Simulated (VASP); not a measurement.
Output of a VASP run:

File OSZICAR:
```
       N       E                     dE             d eps       ncg     rms          rms(c)
DAV:   1    -0.853557431105E+02   -0.85356E+02   -0.37069E-03  1608   0.275E-01    0.365E-01
DAV:   2    -0.855336703264E+02   -0.17793E+00   -0.68845E-01  1954   0.358E+00    0.453E+00
DAV:   3    -0.853575511062E+02    0.17612E+00   -0.68307E-01  1936   0.361E+00    0.661E-01
DAV:   4    -0.853545904856E+02    0.29606E-02   -0.11952E-02  1551   0.675E-01    0.104E-01
DAV:   5    -0.853547364152E+02   -0.14593E-03   -0.13054E-03  1465   0.188E-01    0.826E-02
DAV:   6    -0.853547173525E+02    0.19063E-04   -0.33843E-04  1498   0.110E-01    0.482E-02
DAV:   7    -0.853547025569E+02    0.14796E-04   -0.77081E-05  1496   0.571E-02    0.143E-02
DAV:   8    -0.853547027561E+02   -0.19927E-06   -0.12560E-05  1523   0.233E-02    0.150E-02
DAV:   9    -0.853547019949E+02    0.76119E-06   -0.53946E-06   990   0.152E-02
   1 F= -.85354702E+02 E0= -.85353060E+02  d E =-.492735E-02
```

### OUTCAR
```
------------------------ aborting loop because EDIFF is reached ----------------------------------------
  FORCE on cell =-STRESS in cart. coord.  units (eV):
  Direction    XX          YY          ZZ          XY          YZ          ZX
  --------------------------------------------------------------------------------------
  Total       -7.1487835     -7.1487842     -1.6227863      0.0000008     -0.0000000     -0.0000000
  in kB      -20.2325518    -20.2325538     -4.5928244      0.0000021     -0.0000000     -0.0000000
  external PRESSURE =     -15.0193100 kB  Pullay stress =       0.0000000 kB
  volume of cell :      566.10
      direct lattice vectors                 reciprocal lattice vectors
     5.576417745  0.000000000  0.000000000     0.179326594 -0.103534233  0.000000000
     2.788208366  4.829319673  0.000000000     0.000000000  0.207068504  0.000000000
     0.000000000  0.000000000 21.020875933     0.000000000  0.000000000  0.047571757
 POSITION                                       TOTAL-FORCE (eV/Angst)
 -----------------------------------------------------------------------------------
      8.36421      4.82908      7.09498        -0.006145     -0.003548      0.016813
      5.57683      4.82908      7.09498         0.006145     -0.003548      0.016813
      6.97052      2.41514      7.09498        -0.000000      0.007096      0.016813
      4.18231      2.41466      7.09873         0.000000      0.000000      0.018266
      1.39411      0.80489      9.37491         0.000000      0.000000      0.001728
      4.18232      0.79839      9.38187         0.000000     -0.021832     -0.016716
      2.78258      3.22280      9.38187        -0.018907      0.010916     -0.016716
      5.58205      3.22280      9.38187         0.018907      0.010916     -0.016716
      5.57979      1.60782     11.62683         0.008633     -0.004984     -0.015161
      2.78483      1.60782     11.62683        -0.008633     -0.004984     -0.015161
      6.97052      4.02443     11.72337         0.000000      0.000000      0.014869
      4.18231      4.02833     11.62683        -0.000000      0.009969     -0.015161
      8.32573      4.80686     13.96607         0.010673      0.006162      0.001105
      5.61532      4.80686     13.96607        -0.010673      0.006162      0.001105
      6.97052      2.45958     13.96607         0.000000     -0.012324      0.001105
      4.18231      2.41466     13.86208         0.000000      0.000000     -0.007503
      1.39411      0.80489     15.07073         0.000000      0.000000      0.014517
 -----------------------------------------------------------------------------------
    total drift:                                0.009700      0.005600      0.003079
  FREE ENERGIE OF THE ION-ELECTRON SYSTEM (eV)
  ---------------------------------------------------
  free  energy   TOTEN  =       -85.3547019949 eV

  energy  without entropy=      -85.3497746408  energy(sigma->0) =      -85.35305954

 total charge

# of ion       s       p       d       tot
------------------------------------------
    1        0.453   0.322   8.477   9.252
    2        0.453   0.322   8.477   9.252
    3        0.453   0.322   8.477   9.252
    4        0.445   0.322   8.486   9.253
    5        0.472   0.443   8.438   9.353
    6        0.464   0.435   8.449   9.349
    7        0.464   0.435   8.449   9.349
    8        0.464   0.435   8.449   9.349
    9        0.460   0.435   8.461   9.357
   10        0.460   0.435   8.461   9.357
   11        0.489   0.449   8.429   9.367
   12        0.460   0.435   8.461   9.357
   13        0.482   0.462   8.432   9.376
   14        0.482   0.462   8.432   9.376
   15        0.482   0.462   8.432   9.376
   16        0.436   0.322   8.541   9.298
   17        1.613   3.293   0.000   4.906
--------------------------------------------------
tot          9.032   9.794 135.352 154.179
```
(Selected blocks of OUTCAR.)

**POSCAR**
```
Pd16O
1
    5.5764177446     0.0000000000     0.0000000000
    2.7882083655     4.8293196726     0.0000000000
    0.0000000000     0.0000000000    21.0208759327
Pd O
16 1
Direct
  0.9999507218   0.9999507218   0.3375208531
  0.5000985564   0.9999507218   0.3375208531
  0.9999507218   0.5000985564   0.3375208531
  0.5000000000   0.5000000000   0.3376991224
  0.1666670000   0.1666670000   0.4459807060
  0.6673400738   0.1653208524   0.4463120321
  0.1653208524   0.6673400738   0.4463120321
  0.6673400738   0.6673400738   0.4463120321
  0.8341400076   0.3329294962   0.5531086752
  0.3329294962   0.3329294962   0.5531086752
  0.8333330000   0.8333330000   0.5577015270
  0.3329294962   0.8341400076   0.5531086752
  0.9953494246   0.9953494246   0.6643904114
  0.5093011508   0.9953494246   0.6643904114
  0.9953494246   0.5093011508   0.6643904114
  0.5000000000   0.5000000000   0.6594437310
  0.1666670000   0.1666670000   0.7169409983
```

Question: Reconstruct the remaining input files.

Answer: One answer among several that fit: the input of the run itself, PBE GGA, plane waves, VASP's PBE PAW potentials (set 64).

**INCAR**
```
! general
SYSTEM  = Pd16O
PREC    = Normal
ENCUT   = 400
LREAL   = .FALSE.
LASPH   = .TRUE.

! electronic loop
EDIFF   = 1E-6   ! SCF stop (eV)
NELM    = 100   ! most electronic steps
NELMIN  = 4
ALGO    = Normal   ! blocked Davidson
LMAXMIX = 4   ! l cut-off of mixed one-centre charges

! smearing
ISMEAR  = 1   ! Methfessel-Paxton
SIGMA   = 0.1   ! width (eV)

! functional
GGA     = PE

! output
LWAVE   = .FALSE.
LCHARG  = .FALSE.
LORBIT  = 11
LVHAR   = .TRUE.

! other
LDIPOL  = .TRUE.
IDIPOL  = 3
DIPOL   = 0.5 0.5 0.5
```

KPOINTS:
```
Automatic mesh
0
Gamma
6 6 1
0 0 0
```

POTCAR, in this order: Pd O (PBE.64 set). Program: vasp_std. Read from the step before: WAVECAR.

At this cut-off the stress carries a Pulay error, which pulls relaxed volumes low.

The cell is a thin slab with vacuum, built from Pd (fcc): (111) face, O adsorbed.
